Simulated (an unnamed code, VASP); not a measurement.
**InGaSbAs: VASP beside the unnamed code**

One calculation is typed for both programs; each brings its own data sets. How far apart do they land? The cell is generated by rule, not measured, and may not be a known phase. The cell is taken from a series of runs on this material, whose earlier steps may have relaxed, scaled, displaced or heated it; both programs get it as it stands.

Calculated with the unnamed code; plane waves, with VASP 6.6.1 beside it; LDA.

The structure was built from a prototype and need not be the compound's stable phase.

### 1. Set-up

Symmetry: Pmm2, No. 25, orthorhombic system. The conventional cell has a = 4.266 Å, b = 4.274 Å, c = 36.224 Å, α = 90.00°, β = 90.00°, γ = 90.00°. Nearest to In lie 2 As at 2.61 Å and 2 Sb at 2.75 Å. Nearest to In lie 4 As at 2.61 Å. In has 4 As at 2.61 Å nearest. Nearest to In lie 4 As at 2.61 to 2.62 Å. Farther neighbours are not listed.

### 2. VASP: relaxation of cell and atoms, LDA

The relaxed volume is the usual yardstick between codes: in a stiff, nearly cubic crystal its relative difference is about their pressure difference at one cell divided by the bulk modulus.

Lines of VASP's logs that name or quote its potential files are left out.

The input, INCAR:

```
SYSTEM = InGaSbAs
PREC = Accurate
ENCUT = 500
EDIFF = 1E-07
NELM = 120
ISMEAR = 0
SIGMA = 0.02
LREAL = .FALSE.
ALGO = Normal
GGA = PW92
NBANDS = 133
LORBIT = 11
LWAVE = .FALSE.
LCHARG = .FALSE.
ISIF = 3
IBRION = 2
NSW = 80
EDIFFG = -0.005
LASPH = .TRUE.
GGA_COMPAT = .FALSE.
NELMIN = 4
KPAR = 4
```

The input, POSCAR:

```
InGaSbAs
1.0
    4.2735850000      0.0000000000      0.0000000000
    0.0000000000      4.2655070000      0.0000000000
    0.0000000000      0.0000000000     36.2242090000
In As Ga Sb
6 6 6 6
Direct
    0.0000000000      0.0000000000      0.0038714993
    0.5000000000      0.5000000000      0.0869776618
    0.0000000000      0.0000000000      0.1699534971
    0.5000000000      0.5000000000      0.2529196704
    0.0000000000      0.0000000000      0.3358795219
    0.5000000000      0.5000000000      0.4188112983
    0.5000000000      0.0000000000      0.0452303320
    0.0000000000      0.5000000000      0.1283243480
    0.5000000000      0.0000000000      0.2113348286
    0.0000000000      0.5000000000      0.2943237215
    0.5000000000      0.0000000000      0.3773120898
    0.0000000000      0.5000000000      0.4606348754
    0.0000000000      0.0000000000      0.4964982120
    0.5000000000      0.5000000000      0.5799015239
    0.0000000000      0.0000000000      0.6634992361
    0.5000000000      0.5000000000      0.7471126561
    0.0000000000      0.0000000000      0.8307501759
    0.5000000000      0.5000000000      0.9144515757
    0.5000000000      0.0000000000      0.5382050440
    0.0000000000      0.5000000000      0.6216829745
    0.5000000000      0.0000000000      0.7052489676
    0.0000000000      0.5000000000      0.7888439745
    0.5000000000      0.0000000000      0.8724502169
    0.0000000000      0.5000000000      0.9557819744
```

The input, KPOINTS:

```
Automatic mesh
0
Gamma
8 8 1
0 0 0
```

The projector-augmented-wave data sets are In_d, As, Ga_d and Sb (LDA family, release 64).

Launch:

```bash
> mpirun -np 4 vasp_std
```

Numbers of over 12 decimals in the logs are rounded to 6 here.

Output:

```text
[banner, memory and clock lines left out]
running    4 mpi-ranks, on    1 nodes
 distrk:  each k-point on    1 cores,    4 groups
 distr:  one band on    1 cores,    1 groups

 POSCAR found type information on POSCAR InAsGaSb
 POSCAR found :  4 types and      24 ions
|                                                                             |
|               ----> ADVICE to this user running VASP <----                  |
|                                                                             |
|     You have a (more or less) 'large supercell' and for larger cells it     |
|     might be more efficient to use real-space projection operators.         |
|     Therefore, try LREAL= Auto in the INCAR file.                           |
|     Mind: For very accurate calculation, you might also keep the            |
|     reciprocal projection scheme (i.e. LREAL=.FALSE.).                      |
|                                                                             |

|                                                                             |
|               ----> ADVICE to this user running VASP <----                  |
|                                                                             |
|     You enforced a specific xc type in the INCAR file but a different       |
|     [... a line on the potential file left out ...]
|     I HOPE YOU KNOW WHAT YOU ARE DOING!                                     |
|                                                                             |

 LDA part: xc-table for (Slater(with rela. corr.)+PW92), standard interpolation
 POSCAR, INCAR and KPOINTS ok, starting setup
 FFT: planning ... GRIDC
 FFT: planning ... GRID_SOFT
 FFT: planning ... GRID
 WAVECAR not read
 entering main loop
       N       E                     dE             d eps       ncg     rms          rms(c)
DAV:   1     0.236324604445E+04    0.23632E+04   -0.85770E+04  6690   0.192E+03
DAV:   2     0.425835692606E+03   -0.19374E+04   -0.18792E+04  6698   0.551E+02
DAV:   3    -0.547172644223E+02   -0.48055E+03   -0.45456E+03  7894   0.234E+02
DAV:   4    -0.105046145315E+03   -0.50329E+02   -0.49021E+02  7877   0.710E+01
DAV:   5    -0.108573875517E+03   -0.35277E+01   -0.34943E+01 10044   0.193E+01    0.166E+01
DAV:   6    -0.106452699611E+03    0.21212E+01   -0.37154E+00  8850   0.109E+01    0.804E+00
DAV:   7    -0.106060450963E+03    0.39225E+00   -0.23401E+00  9708   0.510E+00    0.204E+00
DAV:   8    -0.106026424440E+03    0.34027E-01   -0.27529E-01  8823   0.338E+00    0.144E+00
DAV:   9    -0.106027303776E+03   -0.87934E-03   -0.89503E-02  9164   0.142E+00    0.106E+00
DAV:  10    -0.106026506853E+03    0.79692E-03   -0.14963E-02  8716   0.777E-01    0.631E-01
DAV:  11    -0.106025171632E+03    0.13352E-02   -0.51057E-03 10060   0.549E-01    0.247E-01
DAV:  12    -0.106025267103E+03   -0.95471E-04   -0.21947E-03  9660   0.184E-01    0.163E-01
DAV:  13    -0.106025286726E+03   -0.19623E-04   -0.27190E-04  9180   0.815E-02    0.107E-01
DAV:  14    -0.106025280356E+03    0.63698E-05   -0.40016E-05  9764   0.395E-02    0.487E-02
DAV:  15    -0.106025278388E+03    0.19681E-05   -0.21996E-05  8708   0.301E-02    0.153E-02
DAV:  16    -0.106025277446E+03    0.94201E-06   -0.64118E-06  8135   0.201E-02    0.113E-02
DAV:  17    -0.106025277185E+03    0.26058E-06   -0.23376E-06  8980   0.752E-03    0.512E-03
DAV:  18    -0.106025277090E+03    0.94646E-07   -0.57875E-07  7351   0.813E-03
   1 F= -.10602528E+03 E0= -.10602523E+03  d E =-.106025E+03
[...]
2 F= -.10602604E+03 E0= -.10602599E+03  d E =-.766417E-03
[...]
3 F= -.10602620E+03 E0= -.10602615E+03  d E =-.925908E-03
[...]
4 F= -.10602620E+03 E0= -.10602615E+03  d E =-.925777E-03
 curvature:  -0.35 expect dE=-0.303E-05 dE for cont linesearch -0.208E-05
 ZBRENT: accuracy reached
 trial: gam=-0.04498 g(F)=  0.289E-05 g(S)=  0.584E-05 ort = 0.124E-03 (trialstep = 0.939E+00)
 search vector abs. value=  0.275E-05
 bond charge predicted
       N       E                     dE             d eps       ncg     rms          rms(c)
DAV:   1    -0.106026204821E+03   -0.18979E-05   -0.70491E-05  7163   0.237E-02    0.468E-03
DAV:   2    -0.106026204962E+03   -0.14055E-06   -0.54239E-06  8828   0.130E-02    0.219E-03
DAV:   3    -0.106026204905E+03    0.57207E-07   -0.65031E-07  7509   0.653E-03    0.115E-03
DAV:   4    -0.106026204887E+03    0.17972E-07   -0.10550E-07  4052   0.253E-03
   5 F= -.10602620E+03 E0= -.10602615E+03  d E =-.201959E-05
 trial-energy change:   -0.000002  1 .order   -0.000002   -0.000003   -0.000001
 step:   1.7214(harm=  1.7214)  dis= 0.00047  next Energy=  -106.026206 (dE=-0.270E-05)
 reached required accuracy - stopping structural energy minimisation
```

Parts of OUTCAR (step 2):

```text
ion  position               nearest neighbor table
   1  0.000  0.000  0.004-   7 2.61   7 2.61  24 2.75  24 2.75
   2  0.500  0.500  0.087-   8 2.61   8 2.61   7 2.61   7 2.61
   3  0.000  0.000  0.170-   9 2.61   9 2.61   8 2.61   8 2.61
   4  0.500  0.500  0.253-  10 2.61  10 2.61   9 2.61   9 2.61
   5  0.000  0.000  0.336-  10 2.61  10 2.61  11 2.61  11 2.61
   6  0.500  0.500  0.419-  11 2.61  11 2.61  12 2.62  12 2.62
   7  0.500  0.000  0.045-   1 2.61   1 2.61   2 2.61   2 2.61
   8  0.000  0.500  0.128-   2 2.61   2 2.61   3 2.61   3 2.61
   9  0.500  0.000  0.211-   3 2.61   3 2.61   4 2.61   4 2.61
  10  0.000  0.500  0.294-   5 2.61   5 2.61   4 2.61   4 2.61
  11  0.500  0.000  0.377-   6 2.61   6 2.61   5 2.61   5 2.61
  12  0.000  0.500  0.461-  13 2.50  13 2.50   6 2.62   6 2.62
  13  0.000  0.000  0.496-  12 2.50  12 2.50  19 2.62  19 2.62
  14  0.500  0.500  0.580-  19 2.61  19 2.61  20 2.62  20 2.62
  15  0.000  0.000  0.663-  20 2.62  20 2.62  21 2.62  21 2.62
  16  0.500  0.500  0.747-  21 2.62  21 2.62  22 2.62  22 2.62
  17  0.000  0.000  0.831-  23 2.62  23 2.62  22 2.62  22 2.62
  18  0.500  0.500  0.914-  24 2.61  24 2.61  23 2.62  23 2.62
  19  0.500  0.000  0.538-  14 2.61  14 2.61  13 2.62  13 2.62
  20  0.000  0.500  0.622-  15 2.62  15 2.62  14 2.62  14 2.62
  21  0.500  0.000  0.705-  16 2.62  16 2.62  15 2.62  15 2.62
  22  0.000  0.500  0.789-  16 2.62  16 2.62  17 2.62  17 2.62
  23  0.500  0.000  0.872-  17 2.62  17 2.62  18 2.62  18 2.62
  24  0.000  0.500  0.956-  18 2.61  18 2.61   1 2.75   1 2.75

  LATTYP: Found a simple orthorhombic cell.
 ALAT       =     4.2655070000
 B/A-ratio  =     1.0018937960
 C/A-ratio  =     8.4923571805

 Subroutine GETGRP returns: Found  4 space group operations
 (whereof  4 operations were pure point group operations)

The static configuration has the point symmetry C_2v.

 Found     25 irreducible k-points:

   k-points           NKPTS =     25   k-points in BZ     NKDIM =     25   number of bands    NBANDS=    133

   dimension x,y,z NGX =    32 NGY =   32 NGZ =  270
   dimension x,y,z NGXF=    64 NGYF=   64 NGZF=  540

   ENCUT  =  500.0 eV  36.75 Ry    6.06 a.u.   7.79  7.78 66.05*2*pi/ulx,y,z

   NELECT =     216.0000    total number of electrons

 k-points in reciprocal lattice and weights: Automatic mesh
   0.00000000  0.00000000  0.00000000       0.016
   0.12500000  0.00000000  0.00000000       0.031
   0.25000000  0.00000000  0.00000000       0.031
   0.37500000  0.00000000  0.00000000       0.031
   0.50000000  0.00000000  0.00000000       0.016
   0.00000000  0.12500000  0.00000000       0.031
   0.12500000  0.12500000  0.00000000       0.062
   0.25000000  0.12500000  0.00000000       0.062
   0.37500000  0.12500000  0.00000000       0.062
[...]
0.37500000  0.50000000  0.00000000       0.031
   0.50000000  0.50000000  0.00000000       0.016

 average (electrostatic) potential at core
       1 -95.9481       2 -95.9565       3 -95.9329       4 -95.9166       5 -95.9090
       6 -95.9013       7 -52.9939       8 -52.9395       9 -52.9196      10 -52.9073
      11 -52.9043      12 -53.0301      13 -66.7902      14 -66.7254      15 -66.7409
      16 -66.7493      17 -66.7508      18 -66.7611      19 -88.4437      20 -88.4965
      21 -88.5076      22 -88.5140      23 -88.5105      24 -88.3883

 E-fermi :   4.8860

 k-point     1 :       0.0000    0.0000    0.0000
  band No.  band energies     occupation
    ...
    104       4.4216      2.00000
    105       4.4756      2.00000
    106       4.5503      2.00000
    107       4.6928      2.00000
    108       4.8001      2.00000
    109       4.9090      0.10429
    110       5.6428      0.00000
    111       5.7017      0.00000
    112       5.7263      0.00000
    113       5.8696      0.00000
    ...

 k-point     2 :       0.1250    0.0000    0.0000
  band No.  band energies     occupation
    ...
    104       4.2859      2.00000
    105       4.4420      2.00000
    106       4.4560      2.00000
    107       4.5101      2.00000
    108       4.8586      1.94786
    109       5.5494      0.00000
    110       5.6498      0.00000
    111       5.9390      0.00000
    112       5.9918      0.00000
    113       6.1145      0.00000
    ...

 k-point     3 :       0.2500    0.0000    0.0000
  band No.  band energies     occupation
    ...
    104       3.9446      2.00000
    105       3.9769      2.00000
    106       4.1615      2.00000
    107       4.3563      2.00000
    108       4.6917      2.00000
    109       5.5109      0.00000
    110       5.7567      0.00000
    111       5.9131      0.00000
    112       5.9300      0.00000
    113       6.2134      0.00000
    ...

  Total       -0.0137917     -0.0008127     -0.0094576      0.0000000      0.0000000      0.0000000
  in kB       -0.0333717     -0.0019664     -0.0228844      0.0000000      0.0000000      0.0000000
  external PRESSURE =      -0.0194075 kB  Pullay stress =       0.0000000 kB

  energy-cutoff  :      500.00
  volume of cell :      662.14
      direct lattice vectors                 reciprocal lattice vectors
     4.277468628  0.000000000  0.000000000     0.233783129  0.000000000  0.000000000
     0.000000000  4.269424215  0.000000000     0.000000000  0.234223621  0.000000000
     0.000000000  0.000000000 36.257178799     0.000000000  0.000000000  0.027580745

 POSITION                                       TOTAL-FORCE (eV/Angst)
 -----------------------------------------------------------------------------------
      0.00000      0.00000      0.14024         0.000000      0.000000      0.000909
      2.13873      2.13471      3.15354         0.000000      0.000000     -0.000206
      0.00000      0.00000      6.16201         0.000000      0.000000     -0.000218
      2.13873      2.13471      9.17014         0.000000      0.000000     -0.000135
      0.00000      0.00000     12.17810         0.000000      0.000000     -0.000056
      2.13873      2.13471     15.18495         0.000000      0.000000     -0.001003
      2.13873      0.00000      1.63995         0.000000      0.000000      0.000022
      0.00000      2.13471      4.65265         0.000000      0.000000     -0.000171
      2.13873      0.00000      7.66238         0.000000      0.000000     -0.000155
      0.00000      2.13471     10.67134         0.000000      0.000000      0.000149
      2.13873      0.00000     13.68027         0.000000      0.000000      0.000247
      0.00000      2.13471     16.70105         0.000000      0.000000     -0.002549
      0.00000      0.00000     18.00156         0.000000      0.000000     -0.001115
      2.13873      2.13471     21.02564         0.000000      0.000000     -0.000573
      0.00000      0.00000     24.05662         0.000000      0.000000     -0.000164
      2.13873      2.13471     27.08820         0.000000      0.000000     -0.000183
      0.00000      0.00000     30.12064         0.000000      0.000000      0.000492
      2.13873      2.13471     33.15538         0.000000      0.000000      0.001032
      2.13873      0.00000     19.51373         0.000000      0.000000     -0.000427
      0.00000      2.13471     22.54047         0.000000      0.000000      0.000156
      2.13873      0.00000     25.57035         0.000000      0.000000      0.000206
      0.00000      2.13471     28.60126         0.000000      0.000000      0.000128
      2.13873      0.00000     31.63262         0.000000      0.000000      0.000414
      0.00000      2.13471     34.65446         0.000000      0.000000      0.003200
 -----------------------------------------------------------------------------------
    total drift:                                0.000000     -0.000000     -0.001311

  FREE ENERGIE OF THE ION-ELECTRON SYSTEM (eV)
  ---------------------------------------------------
  free  energy   TOTEN  =      -106.0262048868 eV

  energy  without entropy=     -106.0261042510  energy(sigma->0) =     -106.02615457

 reached required accuracy - stopping structural energy minimisation

 total charge
# of ion       s       p       d       tot
------------------------------------------
    1        0.877   0.767   9.876  11.520
    2        0.866   0.747   9.886  11.500
    3        0.865   0.749   9.886  11.500
    4        0.865   0.749   9.886  11.501
    5        0.865   0.749   9.886  11.501
    6        0.866   0.751   9.885  11.502
    7        1.230   1.563   0.023   2.816
    8        1.229   1.568   0.023   2.820
    9        1.229   1.568   0.023   2.820
   10        1.229   1.568   0.023   2.820
   11        1.229   1.569   0.023   2.821
   12        1.229   1.551   0.025   2.805
   13        0.911   0.763   9.976  11.650
   14        0.920   0.801   9.966  11.687
   15        0.921   0.800   9.966  11.687
   16        0.921   0.800   9.966  11.687
   17        0.921   0.800   9.966  11.687
   18        0.920   0.796   9.967  11.684
   19        1.137   1.369   0.031   2.537
   20        1.137   1.363   0.031   2.531
   21        1.137   1.363   0.031   2.531
   22        1.137   1.363   0.031   2.531
   23        1.138   1.362   0.031   2.530
   24        1.139   1.376   0.027   2.542
--------------------------------------------------
tot         24.919  26.855 119.435 171.210

[... 3 further parts left out ...]
```

CONTCAR:

```
InGaSbAs
   1.00000000000000
     4.2774686281583429    0.0000000000000000    0.0000000000000000
     0.0000000000000000    4.2694242154246469    0.0000000000000000
     0.0000000000000000    0.0000000000000000   36.2571787990914842
  In              As              Ga              Sb
     6     6     6     6
Direct
     0.0000000000000000    0.0000000000000000    0.0038679764084312
     0.5000000000000000    0.5000000000000000    0.0869770828813494
     0.0000000000000000    0.0000000000000000    0.1699528052346682
     0.5000000000000000    0.5000000000000000    0.2529193504335814
     0.0000000000000000    0.0000000000000000    0.3358810563346088
     0.5000000000000000    0.5000000000000000    0.4188123111347373
     0.5000000000000000    0.0000000000000000    0.0452310700802131
     0.0000000000000000    0.5000000000000000    0.1283236000928646
     0.5000000000000000    0.0000000000000000    0.2113342190312005
     0.0000000000000000    0.5000000000000000    0.2943234880195404
     0.5000000000000000    0.0000000000000000    0.3773120770660730
     0.0000000000000000    0.5000000000000000    0.4606273370510395
     0.0000000000000000    0.0000000000000000    0.4964965361965278
     0.5000000000000000    0.5000000000000000    0.5799029015966968
     0.0000000000000000    0.0000000000000000    0.6634995269880716
     0.5000000000000000    0.5000000000000000    0.7471127498884487
     0.0000000000000000    0.0000000000000000    0.8307496576814422
     0.5000000000000000    0.5000000000000000    0.9144499719854817
     0.5000000000000000    0.0000000000000000    0.5382030731708570
     0.0000000000000000    0.5000000000000000    0.6216829122560404
     0.5000000000000000    0.0000000000000000    0.7052492164843329
     0.0000000000000000    0.5000000000000000    0.7888440517346120
     0.5000000000000000    0.0000000000000000    0.8724512068379724
     0.0000000000000000    0.5000000000000000    0.9557956971111935
```

The gap is read on the k-mesh alone, so it is an upper bound where the band edges lie off the mesh. The run keeps the 4 symmetry operations of its start, so it cannot find a distortion of lower symmetry.

[end of part 1 of 2]

[Lines on the potential files, build, host, timing and source positions are cut from VASP's logs without a mark.]

[Logs are printed without paths, hosts, clocks, repeated set-up lines and the standing remarks that a program may print on its own settings, such as how far it seeks lower states.]

[Hosts, paths, dates, database ids (printed as entryN), source tags and the programs' standing remarks are cut or masked in the printed files.]

[VASP runs that did not converge can be left out without a line of their own.]
